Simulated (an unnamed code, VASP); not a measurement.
## Re (linear Re chain): VASP beside the unnamed code

Aim: how closely do two programs agree when they are given the same cell, functional and k mesh? The structure shown is the end of the unnamed-code relaxation below.

Method: plane waves, with VASP 6.6.1 beside it; PBE, in the unnamed code.

## Step 1: The starting structure

The cell holds 2 atoms: 2 Re. Cell: a = 7.500 Å, b = 7.500 Å, c = 4.652 Å, α = 90.0°, β = 90.0°, γ = 90.0°. Vacuum lies along a and b. The structure's axis is c.

## Step 2: unnamed code: relaxation, PBE

Unnamed-code runs on norm-conserving files, of PseudoDojo where its log says so.

This run makes the geometry at which the two programs are then compared.

input.yaml

```yaml
crystal:
  lattice:
    - [7.5, 0.0, 0.0]
    - [0.0, 7.5, 0.0]
    - [0.0, 0.0, 5.738]
  atoms:
    - { symbol: Re, position: [0.5, 0.5, 0.0], spin: 2.0 }
    - { symbol: Re, position: [0.5, 0.5, 0.5], spin: -2.0 }
magnetization:
  spin_polarized: true
kpoints:
  mp_grid: { grid: [1, 1, 14] }
scf:
  occupations: { method: fermi_dirac, width: 0.05 }
hamiltonian:
  xc: pbe
  pseudopotentials: { kind: nc, accuracy: standard }
relax:
  cell: { fix: [a, b, alpha, beta, gamma] }
  max_steps: 60
```

Started as:

```console
> dft run input.yaml --threads 4 --pin off --max-ram 8192MiB --backend cpu --events-out ev --progress --plain --runs-dir out
```

Numbers of over 12 decimals in the logs are rounded to 6 here.

Output:

```text
Engine: dft, aarch64-unknown-linux-gnu
Pseudopotentials: kind: nc
Pseudopotential: Re, nc, valence charge 15, recommended cutoff 979.609905 eV (normal), Re.nc.paw (PseudoDojo's, or run here from an input of PseudoDojo's; its table is named by hamiltonian.pseudopotentials.accuracy)
Functional definition: PBE
  parameter kappa = 0.804
  parameter beta = 0.066725
  exchange = pbe_x(kappa = kappa, mu = beta*pi^2/3)
  correlation = pbe_c(beta = beta)
Crystal: 2 atoms, lattice volume = 322.763 Å³
Basis set: ecut = 979.609905 eV, 22357 PW (Γ), exchange–correlation on 160×160×120 points (8 copies of the dense FFT grid, shifted against one another)
Bands: 21, of which v1, the nominal top of the filled ones, is band 15 counted from 1 (14 counted from 0)
Symmetry: 16 space group operations
Space group: P4/mmm (ITA 123), of the structure as read, at distance tolerance 6.9e-5 Å
Magnetic group: BNS 123.348 (UNI 1008), of the structure as read, at distance tolerance 6.9e-5 Å
k-points: 8 of 14
Non-local potential: Re, projectors of the file, l = 0: 2, l = 1: 2, l = 2: 2, l = 3: 2
Initial density: superposition of atomic densities (neutral atoms: chi_scale 0, normalization atom)
Starting moments: Σ|m| = 4 μB on 2 of 2 sites
Starting magnetic order: antiferromagnet; a translation exchanges its spin sublattices: spin-degenerate at every k-point
Initial wavefunctions: pseudopotential atomic-orbital guess
Functional: x = pbe(κ = 0.804, μ = 0.219515), c = pbe(β = 0.066725)
iter 1 solved again at ethr=2.30e-3 eV; its pass at ethr=3.10e-3 eV (dr2=6.89e-1 eV) is discarded
SCF iter   1: F=—  HF=-4709.761539 eV  |F-HF|=—  |Δ(HF+E_count)|=         —  Δρ=2.07e-2 (↑2.07e-2 ↓2.07e-2)  dr2=7.04e-1  dr2_m=1.18e0  M=0.000 μB ∫|m|=5.916 μB  β_m=1.00  ethr=2.30e-3  ⟨swp⟩=1.0  Hψ=1073  notcnv=0
preconditioner: auto → LDOS  [metal: Δε(μ)=0.030 eV  Ē_g=2.480 eV  σ=0.050 eV  W_gap=0.15  n_scr=30 (ndim 8)  ℏωp=7.7 eV  f_vac=0.635  D(μ)=5.66/eV (n_scr^D=30)]
spin=Collinear: LDOS preconditioning applied to the charge; magnetization (m = ρ↑ − ρ↓) channel mixes plain (no charge-response kernel on spin).
SCF iter   2: F=—  HF=-4711.190323 eV  |F-HF|=—  |Δ(HF+E_count)|=    1.43e0  Δρ=8.98e-3 (↑8.98e-3 ↓8.98e-3)  dr2=7.59e-1  dr2_m=1.50e-1  M=0.000 μB ∫|m|=7.183 μB  β_m=1.00  ethr=2.30e-3  ⟨swp⟩=2.8  Hψ=302  notcnv=0
SCF iter   3: F=—  HF=-4711.388650 eV  |F-HF|=—  |Δ(HF+E_count)|=   1.98e-1  Δρ=5.41e-3 (↑5.41e-3 ↓5.41e-3)  dr2=6.25e-1  dr2_m=1.78e-2  M=0.000 μB ∫|m|=7.529 μB  β_m=1.00  ethr=2.30e-3  ⟨swp⟩=2.2  Hψ=269  notcnv=0
SCF iter   4: F=—  HF=-4711.224800 eV  |F-HF|=—  |Δ(HF+E_count)|=   1.64e-1  Δρ=2.23e-3 (↑2.23e-3 ↓2.23e-3)  dr2=1.08e-2  dr2_m=7.27e-3  M=0.000 μB ∫|m|=7.648 μB  β_m=1.00  ethr=2.08e-3  ⟨swp⟩=3.2  Hψ=300  notcnv=0
SCF iter   5: F=—  HF=-4711.235530 eV  |F-HF|=—  |Δ(HF+E_count)|=   1.07e-2  Δρ=1.44e-3 (↑1.44e-3 ↓1.44e-3)  dr2=6.11e-3  dr2_m=1.89e-3  M=0.000 μB ∫|m|=7.726 μB  β_m=1.00  ethr=3.59e-5  ⟨swp⟩=3.9  Hψ=451  notcnv=0
SCF iter   6: F=—  HF=-4711.245555 eV  |F-HF|=—  |Δ(HF+E_count)|=   1.00e-2  Δρ=6.87e-4 (↑6.87e-4 ↓6.87e-4)  dr2=7.04e-3  dr2_m=4.19e-4  M=0.000 μB ∫|m|=7.772 μB  β_m=1.00  ethr=2.04e-5  ⟨swp⟩=2.1  Hψ=273  notcnv=0
SCF iter   7: F=—  HF=-4711.244298 eV  |F-HF|=—  |Δ(HF+E_count)|=   1.26e-3  Δρ=2.96e-4 (↑2.96e-4 ↓2.96e-4)  dr2=6.19e-4  dr2_m=1.24e-4  M=0.000 μB ∫|m|=7.787 μB  β_m=0.30  ethr=2.04e-5  ⟨swp⟩=2.0  Hψ=228  notcnv=0
Mixer restart at iter 7: flushing history
spin-set hold released at iteration 7 (site moments contracting): the magnetisation degrees of freedom join the quasi-Newton model from the next iteration; the mixer history was flushed
SCF iter   8: F=—  HF=-4711.244296 eV  |F-HF|=—  |Δ(HF+E_count)|=   2.47e-6  Δρ=2.34e-4 (↑2.34e-4 ↓2.34e-4)  dr2=3.79e-4  dr2_m=8.18e-5  M=0.000 μB ∫|m|=7.790 μB  β_m=0.58  ethr=2.06e-6  ⟨swp⟩=1.4  Hψ=178  notcnv=0
SCF iter   9: F=—  HF=-4711.244342 eV  |F-HF|=—  |Δ(HF+E_count)|=   4.59e-5  Δρ=4.49e-5 (↑4.49e-5 ↓4.49e-5)  dr2=2.98e-6  dr2_m=3.72e-6  M=0.000 μB ∫|m|=7.799 μB  β_m=0.82  ethr=1.26e-6  ⟨swp⟩=2.6  Hψ=266  notcnv=0
SCF iter  10: F=—  HF=-4711.244257 eV  |F-HF|=—  |Δ(HF+E_count)|=   8.48e-5  Δρ=1.35e-5 (↑1.35e-5 ↓1.35e-5)  dr2=3.18e-7  dr2_m=4.71e-7  M=0.000 μB ∫|m|=7.801 μB  β_m=0.91  ethr=9.94e-9  ⟨swp⟩=3.0  Hψ=330  notcnv=0
SCF iter  11: F=-4711.244258 eV  HF=-4711.244258 eV  |F-HF|=2.39e-8  |Δ(HF+E_count)|=   6.79e-7  Δρ=2.72e-6 (↑2.72e-6 ↓2.72e-6)  dr2=1.97e-8  dr2_m=1.21e-8  M=0.000 μB ∫|m|=7.802 μB  ethr=3.33e-10  ⟨swp⟩=6.1  Hψ=716  notcnv=0
SCF 1 converged in 11 iterations: F = -4711.244258 eV  dr2 = 1.97e-8
relax step   1: F+E_penalty+E_count = -4711.24425777 eV  Δ(F+E_penalty+E_count) = +0.000e0 eV  max|allowed force component| = 0.000e0 eV/Å  Δτ_max = 0.0000 Å  P = -2.363 GPa  Ω = 322.763 Å³  fix = [a, b, alpha, beta, gamma]  reactions: a -0.130, b -0.130 GPa  (11 SCF iters, dr2 threshold 1.00e-7 eV, accepted)
[...]
relax step   5: F+E_penalty+E_count = -4713.33507401 eV  Δ(F+E_penalty+E_count) = -1.858e-1 eV  max|allowed force component| = 0.000e0 eV/Å  Δτ_max = 0.0000 Å  P = +0.132 GPa  Ω = 259.827 Å³  energy of the carried Pulay correction = +1.515e-3 eV  fix = [a, b, alpha, beta, gamma]  reactions: a -0.156, b -0.156 GPa  (7 SCF iters, dr2 threshold 2.00e-7 eV, accepted)
[...]
relax step   6: F+E_penalty+E_count = -4713.33889059 eV  Δ(F+E_penalty+E_count) = -3.817e-3 eV  max|allowed force component| = 0.000e0 eV/Å  Δτ_max = 0.0000 Å  P = -0.110 GPa  Ω = 261.664 Å³  energy of the carried Pulay correction = +1.466e-3 eV  fix = [a, b, alpha, beta, gamma]  reactions: a -0.154, b -0.154 GPa  (6 SCF iters, dr2 threshold 2.00e-7 eV, accepted)
[...]
relax step   7: F+E_penalty+E_count = -4713.33731975 eV  Δ(F+E_penalty+E_count) = +1.571e-3 eV  max|allowed force component| = 0.000e0 eV/Å  Δτ_max = 0.0000 Å  P = -0.109 GPa  Ω = 261.664 Å³  fix = [a, b, alpha, beta, gamma]  reactions: a -0.154, b -0.154 GPa  stress off target by 1.94e-2 GPa on what of the cell is left free  SCF on the basis re-selected at this cell (its energy is not comparable with the rows above)  (5 SCF iters)
basis re-selected at this cell: Δ(F+E_penalty+E_count) = +1.571e-3 eV, ΔP = +0.001 GPa vs the last step (what re-selecting the basis moved, of the pressure what is left beyond the Pulay correction that the steps carried, after the strain that the cell walked since its last selection, with what the two solves' SCF thresholds leave and, on support functions, any second-order correction that the steps lacked; it is no measure of the basis error at this ecutwfc). The dense FFT grid was sized anew with the basis: this SCF ran on 80×80×48 points, the steps before it on 80×80×60, so part of this shift can come from that change (see relax.cell in the input reference). [rest of the remark cut]
SCF converged after 5 iterations
Magnetization: 0.0000 μB (15.0000 up, 15.0000 down)
Absolute magnetization: 4.8191 μB (∫|ρ↑−ρ↓|)
Spin contamination: 1.7756 ħ² per cell (⟨S²⟩ above its minimum at these occupations)
Per-site moments (μB) at R_I (Å): [(1.444441, 0.959436), (-1.444441, 0.959436)]
Free energy (F): -4713.337320 eV
Harris-Foulkes:  -4713.337320 eV  (|F-HF|=1.82e-12)
Internal energy: -4713.317488 eV  (E = F + TS)
E sigma→0 (E₀):  -4713.327404 eV
Entropy (-TS):   -0.019832 eV (-9.916 meV/atom)
Fermi energy:    -1.125757 eV
--- Per-component energies (eV) ---
  E_band       = -890.884658
  E_kinetic    = 1296.481353
  E_local      = -7425.878347  (includes V_loc(G=0)·N_el)
  E_nonlocal   = 206.754272
  E_hartree    = 2857.090301
  E_xc         = -935.481493
  E_vxc        = -682.422731  (∫ρ·V_xc dr)
  E_ewald      = -712.283575
  E_smearing   = -0.019832  (= −TS)
  E_closure    = 0.000000  (closes the sum)
  Σ components = -4713.337320   (vs F -4713.337320, Δ=0.00e0)
--- Forces (eV/Å), atoms counted from 1 ---
  atom   1  Re     0.00000000     0.00000000     0.00000000
  atom   2  Re     0.00000000     0.00000000     0.00000000
  max |Σ_I F_I| component: 1.89e-28 eV/Å
--- Stress (GPa, compression-positive) ---
       -0.153584       0.000000       0.000000
        0.000000      -0.153584       0.000000
        0.000000       0.000000      -0.019421
  P = ⅓ Tr σ = -0.1089 GPa (-1.089 kbar)
--- Relaxed structure (6 steps of the walk, 6 accepted, 1 SCFs on fresh bases) ---
  F+E_penalty+E_count = -4713.33731975 eV   max|allowed force component| = 0.000e0 eV/Å   (the final SCF, on the basis selected at the relaxed cell)
  cell:  # Å, volume = 261.6643 Å³
    - [7.5, 0.0, 0.0]
    - [0.0, 7.5, 0.0]
    - [0.0, 0.0, 4.651809]
  atoms:
    - { symbol: Re, position: [0.5, 0.5, 0.0] }
    - { symbol: Re, position: [0.5, 0.5, 0.5] }
```

It took 24 s on 4 threads of Arm Neoverse V2, shared host.

## Step 3: VASP: single point, PBE

The same cell, functional, mesh and smearing now go to VASP, with its own data sets.

Lines of VASP's logs that name or quote its potential files are left out.

INCAR

```
SYSTEM = Re
PREC = Accurate
ENCUT = 600
EDIFF = 1E-06
NELM = 200
ISMEAR = -1
SIGMA = 0.05
LREAL = .FALSE.
ALGO = Normal
GGA = PE
NBANDS = 14
ISPIN = 2
MAGMOM = 1.44 -1.44
LASPH = .TRUE.
LMAXMIX = 4
LORBIT = 11
LWAVE = .FALSE.
LCHARG = .FALSE.
ISIF = 2
GGA_COMPAT = .FALSE.
KPAR = 2
```

POSCAR

```
Re
1.0
    7.5000000000      0.0000000000      0.0000000000
    0.0000000000      7.5000000000      0.0000000000
    0.0000000000      0.0000000000      4.6518090798
Re
2
Direct
    0.5000000000      0.5000000000      0.0000000000
    0.5000000000      0.5000000000      0.5000000000
```

KPOINTS

```
Automatic mesh
0
Gamma
1 1 14
0 0 0
```

Potentials, in the order of the species: Re (PBE family, release 64).

Started as:

```console
> mpirun -np 2 vasp_std
```

Output:

```text
[banner, memory and clock lines left out]
running    2 mpi-ranks, on    1 nodes
 distrk:  each k-point on    1 cores,    2 groups
 distr:  one band on    1 cores,    1 groups

 POSCAR found type information on POSCAR Re
 POSCAR found :  1 types and       2 ions
 LDA part: xc-table for (Slater+PW92), standard interpolation
 POSCAR, INCAR and KPOINTS ok, starting setup
 FFT: planning ... GRIDC
 FFT: planning ... GRID_SOFT
 FFT: planning ... GRID
 WAVECAR not read
 entering main loop
       N       E                     dE             d eps       ncg     rms          rms(c)
DAV:   1     0.557674149189E+02    0.55767E+02   -0.43820E+03   708   0.796E+02
DAV:   2    -0.549591647486E+01   -0.61263E+02   -0.53856E+02   852   0.268E+02
DAV:   3    -0.143809286099E+02   -0.88850E+01   -0.75153E+01   852   0.693E+01
DAV:   4    -0.149948124077E+02   -0.61388E+00   -0.54525E+00   872   0.190E+01
DAV:   5    -0.150150283591E+02   -0.20216E-01   -0.19728E-01   846   0.344E+00    0.208E+01
DAV:   6    -0.147418795762E+02    0.27315E+00   -0.11210E+00   832   0.146E+01    0.923E+00
DAV:   7    -0.147394131123E+02    0.24665E-02   -0.89749E-01   850   0.951E+00    0.163E+00
DAV:   8    -0.147525234270E+02   -0.13110E-01   -0.68072E-02   864   0.287E+00    0.773E-01
DAV:   9    -0.147553859802E+02   -0.28626E-02   -0.28696E-02   860   0.194E+00    0.332E-01
DAV:  10    -0.147552507843E+02    0.13520E-03   -0.12385E-03   756   0.367E-01    0.202E-01
DAV:  11    -0.147550115539E+02    0.23923E-03   -0.20654E-04   840   0.191E-01    0.801E-02
DAV:  12    -0.147549478125E+02    0.63741E-04   -0.10133E-04   840   0.984E-02    0.267E-02
DAV:  13    -0.147549478036E+02    0.88966E-08   -0.31521E-05   858   0.542E-02    0.160E-02
DAV:  14    -0.147549616972E+02   -0.13894E-04   -0.19445E-05   722   0.633E-02    0.881E-03
DAV:  15    -0.147549671425E+02   -0.54453E-05   -0.63819E-06   642   0.395E-02    0.605E-03
DAV:  16    -0.147549692737E+02   -0.21312E-05   -0.35356E-06   688   0.201E-02    0.347E-03
DAV:  17    -0.147549696217E+02   -0.34794E-06   -0.10795E-06   554   0.122E-02
   1 F= -.14754970E+02 E0= -.14744505E+02  d E =-.209283E-01  mag=     0.0000
```

OUTCAR, selected parts (step 3):

```text
ion  position               nearest neighbor table
   1  0.500  0.500  0.000-   2 2.33   2 2.33
   2  0.500  0.500  0.500-   1 2.33   1 2.33

  LATTYP: Found a simple tetragonal cell.
 ALAT       =     7.5000000000
 C/A-ratio  =     0.6202412106

 Subroutine GETGRP returns: Found 16 space group operations
 (whereof 16 operations were pure point group operations)

The static configuration has the point symmetry D_4h.

 Found      8 irreducible k-points:

   k-points           NKPTS =      8   k-points in BZ     NKDIM =      8   number of bands    NBANDS=     14

   dimension x,y,z NGX =    60 NGY =   60 NGZ =   40
   dimension x,y,z NGXF=   120 NGYF=  120 NGZF=   80

   ENCUT  =  600.0 eV  44.10 Ry    6.64 a.u.  14.98 14.98  9.29*2*pi/ulx,y,z

   NELECT =      14.0000    total number of electrons

 k-points in reciprocal lattice and weights: Automatic mesh
   0.00000000  0.00000000  0.00000000       0.071
   0.00000000  0.00000000  0.07142857       0.143
   0.00000000  0.00000000  0.14285714       0.143
   0.00000000  0.00000000  0.21428571       0.143
   0.00000000  0.00000000  0.28571429       0.143
   0.00000000  0.00000000  0.35714286       0.143
   0.00000000  0.00000000  0.42857143       0.143
   0.00000000  0.00000000  0.50000000       0.071

 average (electrostatic) potential at core
       1 -50.2827       2 -50.2827

 E-fermi :  -2.9772

 spin component 1
 k-point     1 :       0.0000    0.0000    0.0000
  band No.  band energies     occupation
    ...
      2      -6.8431      1.00000
      3      -6.8431      1.00000
      4      -5.6492      1.00000
      5      -4.7876      1.00000
      6      -4.7774      1.00000
      7      -2.0325      0.00000
      8      -2.0196      0.00000
      9      -1.5086      0.00000
     10      -1.0682      0.00000
     11      -1.0682      0.00000
    ...

 k-point     2 :       0.0000    0.0000    0.0714
  band No.  band energies     occupation
    ...
      2      -6.7914      1.00000
      3      -6.7914      1.00000
      4      -5.6222      1.00000
      5      -4.7749      1.00000
      6      -4.7648      1.00000
      7      -2.0552      0.00000
      8      -2.0422      0.00000
      9      -1.5983      0.00000
     10      -1.1669      0.00000
     11      -1.1669      0.00000
    ...

 k-point     3 :       0.0000    0.0000    0.1429
  band No.  band energies     occupation
    ...
      2      -6.6376      1.00000
      3      -6.6376      1.00000
      4      -5.5421      1.00000
      5      -4.7382      1.00000
      6      -4.7287      1.00000
      7      -2.1198      0.00000
      8      -2.1063      0.00000
      9      -1.8437      0.00000
     10      -1.4599      0.00000
     11      -1.4599      0.00000
    ...

 k-point     4 :       0.0000    0.0000    0.2143
  band No.  band energies     occupation
    ...
      2      -6.3850      1.00000
      3      -6.3850      1.00000
      4      -5.4126      1.00000
      5      -4.6821      1.00000
      6      -4.6737      1.00000
      7      -2.2157      0.00000
      8      -2.2014      0.00000
      9      -2.1906      0.00000
     10      -1.9200      0.00000
     11      -1.9200      0.00000
    ...

 k-point     5 :       0.0000    0.0000    0.2857
  band No.  band energies     occupation
    ...
      2      -6.0406      1.00000
      3      -6.0406      1.00000
      4      -5.2415      1.00000
      5      -4.6149      1.00000
      6      -4.6078      1.00000
      7      -2.5817      0.00037
      8      -2.4922      0.00006
      9      -2.4922      0.00006
     10      -2.3265      0.00000
     11      -2.3110      0.00000
    ...

 k-point     6 :       0.0000    0.0000    0.3571
  band No.  band energies     occupation
    ...
      4      -5.0439      1.00000
      5      -4.5490      1.00000
      6      -4.5433      1.00000
      7      -3.1143      0.93955
      8      -3.1143      0.93955
      9      -2.9713      0.47053
     10      -2.4312      0.00002
     11      -2.4145      0.00001
     12      -1.2940      0.00000
     13       1.3844      0.00000
    ...

  Total       -0.2531888     -0.2531888     -1.5893616      0.0000000      0.0000000     -0.0000000
  in kB       -1.5502818     -1.5502818     -9.7317042      0.0000000      0.0000000     -0.0000000
  external PRESSURE =      -4.2774226 kB  Pullay stress =       0.0000000 kB

  energy-cutoff  :      600.00
  volume of cell :      261.66
      direct lattice vectors                 reciprocal lattice vectors
     7.500000000  0.000000000  0.000000000     0.133333333  0.000000000  0.000000000
     0.000000000  7.500000000  0.000000000     0.000000000  0.133333333  0.000000000
     0.000000000  0.000000000  4.651809080     0.000000000  0.000000000  0.214970129

 POSITION                                       TOTAL-FORCE (eV/Angst)
 -----------------------------------------------------------------------------------
      3.75000      3.75000      0.00000         0.000000      0.000000      0.000000
      3.75000      3.75000      2.32590         0.000000      0.000000      0.000000
 -----------------------------------------------------------------------------------
    total drift:                                0.000000      0.000000     -0.000000

  FREE ENERGIE OF THE ION-ELECTRON SYSTEM (eV)
  ---------------------------------------------------
  free  energy   TOTEN  =       -14.7549696217 eV

  energy  without entropy=      -14.7340413711  energy(sigma->0) =      -14.74450550

 total charge
# of ion       s       p       d       tot
------------------------------------------
    1        0.662   0.239   4.873   5.774
    2        0.662   0.239   4.873   5.774
--------------------------------------------------
tot          1.324   0.478   9.746  11.547

 magnetization (x)
# of ion       s       p       d       tot
------------------------------------------
    1        0.108   0.004   1.973   2.084
    2       -0.108  -0.004  -1.973  -2.084
--------------------------------------------------
tot          0.000   0.000   0.000   0.000

[... 1 further part left out ...]
```

The data set Re keeps the semicore shell frozen, which is cheaper and a little less accurate.

## Step 4: Side by side

Known differences besides the potentials themselves: VASP starts from the moments at which the unnamed code ended; the data sets hold 30 valence electrons in the unnamed code (on norm-conserving files, of PseudoDojo where its log says so) and 14 in VASP; the cutoff is 979.61 eV in the unnamed code and 600 eV in VASP; the unnamed code's pressure holds a Pulay correction, VASP's none; site moments are counted in spheres of each program's own size. Total energies have different zeros and are not compared.

Both answers:

```tsv
quantity	unnamed code	VASP	difference
pressure (GPa)	-0.11	-0.43	+0.32
moment on Re1 (μB)	1.44	2.08	-0.64
moment on Re2 (μB)	-1.44	-2.08	+0.64
```

## Step 5: Summary of results

| Property | Result |
| --- | --- |
| difference in moment on Re1 (single point, PBE) | -0.64 μB |

**Reading.** The difference in moment on Re1 is -0.64 μB (single point, PBE). The data sets hold unlike numbers of valence electrons (30 in the unnamed code and 14 in VASP), so part of the differences may come from the potentials. 3 further pairs of this series are not shown here. Such differences can come from data sets, numerical settings and the points named under the comparisons, not from the functional's error against experiment.

[Lines on the potential files, build, host, timing and source positions are cut from VASP's logs without a mark.]

[Logs are printed without paths, hosts, clocks, repeated set-up lines and the standing remarks that a program may print on its own settings, such as how far it seeks lower states.]

[Hosts, paths, dates, database ids (printed as entryN), source tags and the programs' standing remarks are cut or masked in the printed files.]

[VASP runs that did not converge can be left out without a line of their own.]
